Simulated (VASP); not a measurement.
Calculation: PBE GGA, VASP's PBE PAW potentials (set 64) (plane waves; VASP).

VASP ran on this input.

**POSCAR**
```
Ga32As31
1
   11.5222104216     0.0000000000     0.0000000000
    0.0000000000    11.5222104216    -0.0000000000
   -0.0000000000    -0.0000000000    11.5222104216
Ga As
32 31
Direct
  0.5000000000   0.0000000000   0.0000000000
  0.7500000000   0.2500000000   0.0000000000
  0.7500000000   0.0000000000   0.2500000000
  0.0000000000   0.0000000000   0.0000000000
  0.2500000000   0.2500000000   0.0000000000
  0.5000000000   0.5000000000   0.0000000000
  0.7500000000   0.7500000000   0.0000000000
  0.2500000000   0.0000000000   0.2500000000
  0.4978500000   0.2461890000   0.2537800000
  0.7504130000   0.5041350000   0.2535160000
  0.5000000000   0.0000000000   0.5000000000
  0.7539450000   0.2542710000   0.4982430000
  0.7500000000   0.0000000000   0.7500000000
  0.0000000000   0.5000000000   0.0000000000
  0.2500000000   0.7500000000   0.0000000000
  0.0000000000   0.2500000000   0.2500000000
  0.2500000000   0.5000000000   0.2500000000
  0.5000000000   0.7500000000   0.2500000000
  0.0000000000   0.0000000000   0.5000000000
  0.2500000000   0.2500000000   0.5000000000
  0.5010740000   0.5041450000   0.5014650000
  0.7500000000   0.7500000000   0.5000000000
  0.2500000000   0.0000000000   0.7500000000
  0.5000000000   0.2500000000   0.7500000000
  0.7500000000   0.5000000000   0.7500000000
  0.0000000000   0.7500000000   0.2500000000
  0.0000000000   0.5000000000   0.5000000000
  0.2500000000   0.7500000000   0.5000000000
  0.0000000000   0.2500000000   0.7500000000
  0.2500000000   0.5000000000   0.7500000000
  0.5000000000   0.7500000000   0.7500000000
  0.0000000000   0.7500000000   0.7500000000
  0.6250000000   0.1250000000   0.1250000000
  0.8750000000   0.3750000000   0.1250000000
  0.8750000000   0.1250000000   0.3750000000
  0.1250000000   0.1250000000   0.1250000000
  0.3750000000   0.3750000000   0.1250000000
  0.6250000000   0.6250000000   0.1250000000
  0.8750000000   0.8750000000   0.1250000000
  0.3750000000   0.1250000000   0.3750000000
  0.8750000000   0.6250000000   0.3750000000
  0.6250000000   0.1250000000   0.6250000000
  0.8750000000   0.3750000000   0.6250000000
  0.8750000000   0.1250000000   0.8750000000
  0.1250000000   0.6250000000   0.1250000000
  0.3750000000   0.8750000000   0.1250000000
  0.1250000000   0.3750000000   0.3750000000
  0.3750000000   0.6250000000   0.3750000000
  0.6250000000   0.8750000000   0.3750000000
  0.1250000000   0.1250000000   0.6250000000
  0.3750000000   0.3750000000   0.6250000000
  0.6250000000   0.6250000000   0.6250000000
  0.8750000000   0.8750000000   0.6250000000
  0.3750000000   0.1250000000   0.8750000000
  0.6250000000   0.3750000000   0.8750000000
  0.8750000000   0.6250000000   0.8750000000
  0.1250000000   0.8750000000   0.3750000000
  0.1250000000   0.6250000000   0.6250000000
  0.3750000000   0.8750000000   0.6250000000
  0.1250000000   0.3750000000   0.8750000000
  0.3750000000   0.6250000000   0.8750000000
  0.6250000000   0.8750000000   0.8750000000
  0.1250000000   0.8750000000   0.8750000000
```

File KPOINTS:
```
Automatic mesh
0
Gamma
1 1 1
0 0 0
```

### INCAR
```
SYSTEM = Ga32As31
PREC = Normal; ENCUT = 400; LREAL = Auto
LASPH = .TRUE.; ISYM = 0; NELECT = 253.0
EDIFF = 1E-5; NELM = 100; NELMIN = 4
ALGO = Fast; LMAXMIX = 4
ISMEAR = 0; SIGMA = 0.05
GGA = PE
ISPIN = 2; MAGMOM = 63*0.0476; NUPDOWN = 3
IBRION = 2; NSW = 60; ISIF = 2
EDIFFG = -0.03
LWAVE = .FALSE.; LCHARG = .FALSE.; LORBIT = 10
```

POTCAR, in this order: Ga As (PBE.64 set). Program: vasp_gam.

Output of the run:

### OUTCAR
```
 ion  position               nearest neighbor table
   1  0.500  0.000  0.000-  33 2.49  46 2.49  54 2.49  62 2.49
   2  0.750  0.250  0.000-  33 2.49  34 2.49  44 2.49  55 2.49
   3  0.750  0.000  0.250-  33 2.49  35 2.49  39 2.49  49 2.49
   4  0.000  0.000  0.000-  36 2.49  39 2.49  44 2.49  63 2.49
   5  0.250  0.250  0.000-  36 2.49  37 2.49  54 2.49  60 2.49
   6  0.500  0.500  0.000-  37 2.49  38 2.49  55 2.49  61 2.49
   7  0.750  0.750  0.000-  38 2.49  39 2.49  56 2.49  62 2.49
   8  0.250  0.000  0.250-  36 2.49  40 2.49  46 2.49  57 2.49
   9  0.498  0.246  0.254-  40 2.43  33 2.51  37 2.53
  10  0.750  0.504  0.254-  41 2.44  38 2.49  34 2.54
  11  0.500  0.000  0.500-  40 2.49  42 2.49  49 2.49  59 2.49
  12  0.754  0.254  0.498-  43 2.45  35 2.49  42 2.56
  13  0.750  0.000  0.750-  42 2.49  44 2.49  53 2.49  62 2.49
  14  0.000  0.500  0.000-  34 2.49  45 2.49  56 2.49  60 2.49
  15  0.250  0.750  0.000-  45 2.49  46 2.49  61 2.49  63 2.49
  16  0.000  0.250  0.250-  34 2.49  35 2.49  36 2.49  47 2.49
  17  0.250  0.500  0.250-  37 2.49  45 2.49  47 2.49  48 2.49
  18  0.500  0.750  0.250-  38 2.49  46 2.49  48 2.49  49 2.49
  19  0.000  0.000  0.500-  35 2.49  50 2.49  53 2.49  57 2.49
  20  0.250  0.250  0.500-  40 2.49  47 2.49  50 2.49  51 2.49
  21  0.501  0.504  0.501-  52 2.45  48 2.48  51 2.52
  22  0.750  0.750  0.500-  41 2.49  49 2.49  52 2.49  53 2.49
  23  0.250  0.000  0.750-  50 2.49  54 2.49  59 2.49  63 2.49
  24  0.500  0.250  0.750-  42 2.49  51 2.49  54 2.49  55 2.49
  25  0.750  0.500  0.750-  43 2.49  52 2.49  55 2.49  56 2.49
  26  0.000  0.750  0.250-  39 2.49  41 2.49  45 2.49  57 2.49
  27  0.000  0.500  0.500-  41 2.49  43 2.49  47 2.49  58 2.49
  28  0.250  0.750  0.500-  48 2.49  57 2.49  58 2.49  59 2.49
  29  0.000  0.250  0.750-  43 2.49  44 2.49  50 2.49  60 2.49
  30  0.250  0.500  0.750-  51 2.49  58 2.49  60 2.49  61 2.49
  31  0.500  0.750  0.750-  52 2.49  59 2.49  61 2.49  62 2.49
  32  0.000  0.750  0.750-  53 2.49  56 2.49  58 2.49  63 2.49
  33  0.625  0.125  0.125-   1 2.49   2 2.49   3 2.49   9 2.51
  34  0.875  0.375  0.125-   2 2.49  14 2.49  16 2.49  10 2.54
  35  0.875  0.125  0.375-  12 2.49   3 2.49  16 2.49  19 2.49
  36  0.125  0.125  0.125-   4 2.49   5 2.49   8 2.49  16 2.49
  37  0.375  0.375  0.125-   5 2.49   6 2.49  17 2.49   9 2.53
  38  0.625  0.625  0.125-  10 2.49   7 2.49   6 2.49  18 2.49
  39  0.875  0.875  0.125-   3 2.49   4 2.49   7 2.49  26 2.49
...
```

**OSZICAR**
```
       N       E                     dE             d eps       ncg     rms          rms(c)
DAV:   1     0.154086091757E+04    0.15409E+04   -0.90966E+04   636   0.112E+03
DAV:   2    -0.492461444572E+02   -0.15901E+04   -0.15271E+04   809   0.202E+02
DAV:   3    -0.246189869316E+03   -0.19694E+03   -0.19094E+03   768   0.720E+01
DAV:   4    -0.253209245558E+03   -0.70194E+01   -0.69305E+01   752   0.142E+01
DAV:   5    -0.253366794592E+03   -0.15755E+00   -0.15644E+00   792   0.211E+00    0.208E+01
RMM:   6    -0.247588916923E+03    0.57779E+01   -0.84623E+00   636   0.398E+00    0.121E+01
RMM:   7    -0.246892497023E+03    0.69642E+00   -0.10731E+01   636   0.437E+00    0.354E+00
RMM:   8    -0.246819231570E+03    0.73265E-01   -0.79666E-01   646   0.181E+00    0.204E+00
RMM:   9    -0.246781985728E+03    0.37246E-01   -0.42637E-01   636   0.102E+00    0.429E-01
RMM:  10    -0.246775792568E+03    0.61932E-02   -0.43409E-02   640   0.401E-01    0.217E-01
RMM:  11    -0.246778125498E+03   -0.23329E-02   -0.89646E-03   652   0.172E-01    0.139E-01
RMM:  12    -0.246779895376E+03   -0.17699E-02   -0.40665E-03   640   0.111E-01    0.884E-02
RMM:  13    -0.246780016765E+03   -0.12139E-03   -0.88342E-04   642   0.559E-02    0.239E-02
RMM:  14    -0.246780046243E+03   -0.29478E-04   -0.29618E-04   648   0.246E-02    0.117E-02
RMM:  15    -0.246780048822E+03   -0.25786E-05   -0.50497E-05   520   0.118E-02
   1 F= -.24678005E+03 E0= -.24676092E+03  d E =-.246780E+03  mag=     3.0000
       N       E                     dE             d eps       ncg     rms          rms(c)
DAV:   1    -0.246862600604E+03   -0.82554E-01   -0.22673E+00   704   0.280E+00    0.575E-01
RMM:   2    -0.246876888667E+03   -0.14288E-01   -0.17953E-01   638   0.743E-01    0.186E-01
RMM:   3    -0.246879235532E+03   -0.23469E-02   -0.26184E-02   662   0.289E-01    0.109E-01
RMM:   4    -0.246879349365E+03   -0.11383E-03   -0.39223E-03   659   0.113E-01    0.585E-02
RMM:   5    -0.246879409877E+03   -0.60511E-04   -0.88264E-04   673   0.526E-02    0.267E-02
RMM:   6    -0.246879428596E+03   -0.18719E-04   -0.18486E-04   654   0.226E-02    0.162E-02
RMM:   7    -0.246879431077E+03   -0.24809E-05   -0.34052E-05   426   0.105E-02
   2 F= -.24687943E+03 E0= -.24686022E+03  d E =-.993823E-01  mag=     3.0000
       N       E                     dE             d eps       ncg     rms          rms(c)
DAV:   1    -0.246886300193E+03   -0.68716E-02   -0.52728E-01   704   0.135E+00    0.277E-01
RMM:   2    -0.246889569442E+03   -0.32692E-02   -0.41429E-02   638   0.359E-01    0.882E-02
RMM:   3    -0.246890112089E+03   -0.54265E-03   -0.60444E-03   660   0.140E-01    0.501E-02
RMM:   4    -0.246890138914E+03   -0.26825E-04   -0.90167E-04   659   0.547E-02    0.265E-02
RMM:   5    -0.246890153179E+03   -0.14265E-04   -0.19772E-04   661   0.252E-02    0.123E-02
RMM:   6    -0.246890157185E+03   -0.40067E-05   -0.38548E-05   447   0.108E-02
   3 F= -.24689016E+03 E0= -.24687101E+03  d E =-.110108E+00  mag=     3.0000
       N       E                     dE             d eps       ncg     rms          rms(c)
DAV:   1    -0.246890165910E+03   -0.12731E-04   -0.19839E-03   744   0.830E-02    0.166E-02
RMM:   2    -0.246890176878E+03   -0.10968E-04   -0.14272E-04   627   0.213E-02    0.525E-03
RMM:   3    -0.246890178330E+03   -0.14520E-05   -0.17361E-05   389   0.788E-03    0.292E-03
RMM:   4    -0.246890178396E+03   -0.65656E-07   -0.25648E-06   302   0.296E-03
   4 F= -.24689018E+03 E0= -.24687103E+03  d E =-.110130E+00  mag=     3.0000
       N       E                     dE             d eps       ncg     rms          rms(c)
DAV:   1    -0.246897785846E+03   -0.76075E-02   -0.12336E-01   664   0.685E-01    0.150E-01
RMM:   2    -0.246898368940E+03   -0.58309E-03   -0.97160E-03   638   0.180E-01    0.499E-02
RMM:   3    -0.246898476246E+03   -0.10731E-03   -0.15138E-03   656   0.725E-02    0.286E-02
RMM:   4    -0.246898476508E+03   -0.26208E-06   -0.23299E-04   653   0.281E-02    0.139E-02
RMM:   5    -0.246898481100E+03   -0.45925E-05   -0.56397E-05   501   0.133E-02
   5 F= -.24689848E+03 E0= -.24687930E+03  d E =-.830270E-02  mag=     3.0000
       N       E                     dE             d eps       ncg     rms          rms(c)
DAV:   1    -0.246900221728E+03   -0.17452E-02   -0.77677E-02   720   0.543E-01    0.119E-01
RMM:   2    -0.246900601374E+03   -0.37965E-03   -0.61492E-03   637   0.143E-01    0.404E-02
RMM:   3    -0.246900675035E+03   -0.73662E-04   -0.97969E-04   660   0.581E-02    0.235E-02
RMM:   4    -0.246900675512E+03   -0.47634E-06   -0.14818E-04   650   0.226E-02    0.101E-02
RMM:   5    -0.246900678903E+03   -0.33915E-05   -0.36497E-05   459   0.108E-02
   6 F= -.24690068E+03 E0= -.24688148E+03  d E =-.105005E-01  mag=     3.0000
       N       E                     dE             d eps       ncg     rms          rms(c)
DAV:   1    -0.246901631201E+03   -0.95569E-03   -0.33631E-02   696   0.345E-01    0.696E-02
RMM:   2    -0.246901824167E+03   -0.19297E-03   -0.24113E-03   636   0.897E-02    0.218E-02
RMM:   3    -0.246901856487E+03   -0.32320E-04   -0.37076E-04   659   0.358E-02    0.128E-02
RMM:   4    -0.246901858331E+03   -0.18439E-05   -0.54582E-05   510   0.139E-02
   7 F= -.24690186E+03 E0= -.24688265E+03  d E =-.117943E-02  mag=     3.0000
       N       E                     dE             d eps       ncg     rms          rms(c)
DAV:   1    -0.246901968745E+03   -0.11226E-03   -0.11576E-02   712   0.203E-01    0.408E-02
RMM:   2    -0.246902038401E+03   -0.69657E-04   -0.85004E-04   636   0.535E-02    0.136E-02
RMM:   3    -0.246902051502E+03   -0.13100E-04   -0.14015E-04   635   0.218E-02    0.848E-03
RMM:   4    -0.246902052293E+03   -0.79150E-06   -0.18273E-05   400   0.829E-03
   8 F= -.24690205E+03 E0= -.24688284E+03  d E =-.137339E-02  mag=     3.0000
       N       E                     dE             d eps       ncg     rms          rms(c)
DAV:   1    -0.246902571802E+03   -0.52030E-03   -0.14083E-02   664   0.225E-01    0.375E-02
RMM:   2    -0.246902627519E+03   -0.55717E-04   -0.70302E-04   636   0.497E-02    0.138E-02
RMM:   3    -0.246902640561E+03   -0.13042E-04   -0.12981E-04   601   0.208E-02    0.903E-03
RMM:   4    -0.246902641230E+03   -0.66964E-06   -0.15450E-05   401   0.771E-03
   9 F= -.24690264E+03 E0= -.24688343E+03  d E =-.588937E-03  mag=     3.0000
```

File OUTCAR:
```
------------------------ aborting loop because EDIFF is reached ----------------------------------------
  FORCE on cell =-STRESS in cart. coord.  units (eV):
  Direction    XX          YY          ZZ          XY          YZ          ZX
  --------------------------------------------------------------------------------------
  Total       28.7497158     28.7404995     28.7166264      0.0338249      0.3719449     -0.0922950
  in kB       30.1118010     30.1021481     30.0771439      0.0354274      0.3895667     -0.0966677
  external PRESSURE =      30.0970310 kB  Pullay stress =       0.0000000 kB
  volume of cell :     1529.70
      direct lattice vectors                 reciprocal lattice vectors
    11.522210422  0.000000000  0.000000000     0.086788903  0.000000000  0.000000000
     0.000000000 11.522210422  0.000000000     0.000000000  0.086788903  0.000000000
     0.000000000  0.000000000 11.522210422     0.000000000  0.000000000  0.086788903
  FREE ENERGIE OF THE ION-ELECTRON SYSTEM (eV)
  ---------------------------------------------------
  free  energy   TOTEN  =      -246.9026412303 eV

  energy  without entropy=     -246.8642227729  energy(sigma->0) =     -246.88343200

 total charge

# of ion       s       p       d       tot
------------------------------------------
    1        1.094   1.123   0.123   2.340
    2        1.092   1.142   0.127   2.361
    3        1.092   1.143   0.127   2.362
    4        1.092   1.134   0.126   2.352
    5        1.094   1.122   0.123   2.340
    6        1.092   1.142   0.127   2.361
    7        1.094   1.123   0.123   2.340
    8        1.094   1.123   0.123   2.340
    9        1.152   0.954   0.090   2.196
   10        1.153   0.950   0.090   2.193
   11        1.092   1.145   0.127   2.363
   12        1.155   0.945   0.089   2.189
   13        1.094   1.122   0.123   2.339
   14        1.094   1.123   0.123   2.339
   15        1.093   1.133   0.126   2.352
   16        1.092   1.144   0.127   2.363
   17        1.092   1.143   0.127   2.362
   18        1.092   1.144   0.127   2.363
   19        1.093   1.124   0.123   2.340
   20        1.093   1.143   0.127   2.363
   21        1.150   0.958   0.091   2.199
   22        1.093   1.144   0.127   2.364
   23        1.093   1.134   0.126   2.352
   24        1.092   1.143   0.127   2.362
   25        1.092   1.143   0.127   2.362
   26        1.094   1.123   0.123   2.340
   27        1.092   1.145   0.127   2.364
   28        1.094   1.123   0.123   2.341
   29        1.094   1.123   0.123   2.340
   30        1.094   1.123   0.123   2.340
   31        1.094   1.123   0.123   2.341
   32        1.092   1.134   0.126   2.352
   33        1.224   1.570   0.025   2.820
   34        1.225   1.569   0.025   2.819
   35        1.224   1.570   0.025   2.819
   36        1.219   1.588   0.025   2.832
   37        1.224   1.570   0.025   2.820
   38        1.224   1.570   0.025   2.819
   39        1.219   1.588   0.025   2.832
   40        1.224   1.571   0.025   2.820
   41        1.224   1.571   0.025   2.820
   42        1.224   1.570   0.025   2.819
   43        1.225   1.570   0.025   2.820
   44        1.219   1.587   0.025   2.832
   45        1.219   1.587   0.025   2.832
   46        1.219   1.588   0.025   2.832
   47        1.215   1.595   0.026   2.836
   48        1.224   1.571   0.025   2.820
   49        1.215   1.595   0.026   2.836
   50        1.219   1.587   0.025   2.832
   51        1.224   1.570   0.025   2.820
   52        1.224   1.570   0.025   2.820
   53        1.219   1.587   0.025   2.832
   54        1.219   1.587   0.025   2.831
   55        1.215   1.595   0.026   2.836
   56        1.219   1.588   0.025   2.832
   57        1.224   1.558   0.025   2.807
   58        1.219   1.588   0.025   2.832
   59        1.219   1.588   0.025   2.832
   60        1.224   1.558   0.025   2.806
   61        1.219   1.588   0.025   2.832
   62        1.224   1.558   0.025   2.806
   63        1.215   1.592   0.025   2.832
--------------------------------------------------
tot         73.064  84.478   4.646 162.188

 magnetization (x)

# of ion       s       p       d       tot
------------------------------------------
    1        0.018   0.008   0.001   0.027
    2        0.040   0.007   0.001   0.048
    3        0.040   0.007   0.001   0.048
    4        0.032   0.004   0.001   0.038
    5        0.019   0.008   0.001   0.027
    6        0.039   0.007   0.001   0.047
    7        0.019   0.008   0.001   0.027
    8        0.019   0.008   0.001   0.027
    9        0.038   0.022   0.000   0.061
   10        0.040   0.022   0.000   0.063
   11        0.039   0.007   0.001   0.047
   12        0.041   0.023   0.000   0.065
   13        0.018   0.008   0.001   0.028
   14        0.018   0.008   0.001   0.027
   15        0.033   0.005   0.001   0.039
   16        0.039   0.007   0.001   0.048
   17        0.040   0.007   0.001   0.048
   18        0.039   0.007   0.001   0.048
...
```
(Selected blocks of OUTCAR.)

CONTCAR:
```
Ga32As31
   1.00000000000000
    11.5222104216000005    0.0000000000000000    0.0000000000000000
     0.0000000000000000   11.5222104216000005    0.0000000000000000
     0.0000000000000000    0.0000000000000000   11.5222104216000005
  Ga              As
    32    31
Direct
     0.4984014232558057    0.0005870815657476    0.0004438880716076
     0.7497371003083246    0.2506602101409184    0.9993453049454432
     0.7497973208336460    0.9989184640018215    0.2502714327372449
     0.0003098807399733    0.9997248143675608    0.9996043738543798
     0.2507439684103845    0.2484155899253588    0.0004863381120422
     0.5003770113240673    0.4993691064704686    0.9991582925955813
     0.7517388791489494    0.7496077520556494    0.0004667558783640
     0.2502364084435377    0.0003034887804799    0.2480840653752592
     0.4986719040910302    0.2480775436956488    0.2503197179370236
     0.7504831617892546    0.5014777680530101    0.2507983988105568
     0.5008590476064806    0.9990020974270252    0.5004335784863939
     0.7508038416508296    0.2514467975023721    0.4990226501452422
     0.7515033012412472    0.0010148969920620    0.7493497964648973
     0.9993764192468946    0.5014924156580576    0.0007220344523452
     0.2496796396821201    0.7502622431259807    0.9996315133984255
     0.0010646750682523    0.2503500203821523    0.2499569757085765
     0.2489784152550911    0.4993984754810086    0.2501775390260612
     0.5002806571794400    0.7513066870759477    0.2501170054967848
     0.9995842153742891    0.0006501050111053    0.5016684920263591
     0.2488043729887272    0.2506518933381552    0.5000656237415897
     0.4990668248597280    0.5023422147449350    0.5014760475730990
     0.7499266519452391    0.7516778768201080    0.4998469334300126
     0.2497490411642367    0.9997199523074187    0.7504189655290600
     0.5006758697428131    0.2500588297599501    0.7507023765518926
     0.7498981790976662    0.4996206769849537    0.7514217746737474
     0.9997264188483816    0.7496521610052533    0.2480773595647000
     0.0015865849226128    0.4998463671271207    0.5000049755562931
     0.2505800740649044    0.7496979157506716    0.5017513920466911
     0.9996036882685305    0.2481085579877960    0.7498242180199075
     0.2506605943374951    0.5016493498047193    0.7496288324275623
     0.4980809928273671    0.7496591232546339    0.7499231261593610
     0.0003195719781131    0.7503326139164187    0.7503575981259116
     0.6262955502327050    0.1256135514557058    0.1258154415609692
     0.8739787359777208    0.3740877364695445    0.1262100531414714
     0.8745810979040282    0.1256648406462067    0.3733982913754144
     0.1248809116262188    0.1250680434876536    0.1248342885554244
     0.3758956189236746    0.3760977145522902    0.1260459713318789
     0.6235241858227804    0.6245071346246436    0.1256792773928221
     0.8750560346183552    0.8751863816621993    0.1249509912500360
     0.3750745064134589    0.1249552338479702    0.3774483936272784
     0.8749320938972113    0.6249779344049947    0.3771987475916591
     0.6241662124763243    0.1264293812656022    0.6237462815544343
     0.8748029303403763    0.3768269435460830    0.6246235419787954
     0.8748546789679514    0.1250947383049046    0.8753601892320554
     0.1252005611445580    0.6249441177815257    0.1249798871752401
     0.3749360357532653    0.8749474886986742    0.1248497721270840
     0.1249635949303147    0.3749783328642700    0.3749166946406753
     0.3754498818835060    0.6246609188716671    0.3733175698954104
     0.6249686247285070    0.8751323746961907    0.3750094811144418
     0.1251461831109436    0.1249783372995407    0.6251183684441087
     0.3758746718089363    0.3738779291821795    0.6243767050125264
     0.6268626625553468    0.6249400874462621    0.6248609558494232
     0.8751381923264507    0.8751644544450952    0.6252017456130321
     0.3751198589084185    0.1250844310968322    0.8747340520006341
     0.6249459751679712    0.3748752807735791    0.8750413286437780
     0.8751142586857764    0.6250806250044020    0.8749748426954751
     0.1249611582293461    0.8750072459511083    0.3750591806218393
     0.1250768945661976    0.6251955305364454    0.6251626525644874
     0.3750349570349636    0.8751971429786887    0.6251341859493601
     0.1250165706728874    0.3750492627214398    0.8750999071422815
     0.3750405804488111    0.6248773985853385    0.8753750914302397
     0.6251211400560945    0.8751554688136366    0.8749472902378349
     0.1249615050914721    0.8750008474708197    0.8749754433274745
```

The cell is charged, with a uniform compensating background. The supercell is sampled at Γ alone, which is coarse: total energies, pressure and levels can be off, energies of defects by several tenths of an eV.

The cell is a supercell with a defect, built from GaAs (zinc blende): vac_As, charge -2. NUPDOWN holds the total moment at 3 μB, a high-spin state and not the ground state: the lowest empty spin-down level (2.63 eV) lies below the highest filled spin-up level (3.02 eV). The energy and relaxed geometry belong to this state.
